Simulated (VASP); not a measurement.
Here is the system:

```
CELL_PARAMETERS angstrom
      0.00000     2.72581     2.72581
      2.72581     0.00000     2.72581
      2.72581     2.72581     0.00000
ATOMIC_POSITIONS crystal
  Ga 0.01154 0.98848 0.00599
  P  0.23846 0.26152 0.24401
```

These are PBE GGA, VASP's PBE PAW potentials (set 64) (plane waves; VASP) values and carry that method's errors. Settings: 300 eV cut-off, 5×5×5 Γ-centred mesh, Gaussian smearing of 0.010 eV, potentials Ga_d P.

At this cut-off the stress carries a Pulay error, which pulls relaxed volumes low.

Task: Estimate the energy per atom (σ→0), pressure.

Result: 
```json
{
 "energy per atom (σ→0)": "-435.2 kJ/mol of atoms",
 "pressure": "2.68 GPa"
}
```

Total energies compare only between runs with the same potentials, cut-off and functional.

The structure comes from a computed database's GaP entry; how it stands against other phases isn't given here. The cell was not relaxed at this level, atoms are displaced from their ideal sites.
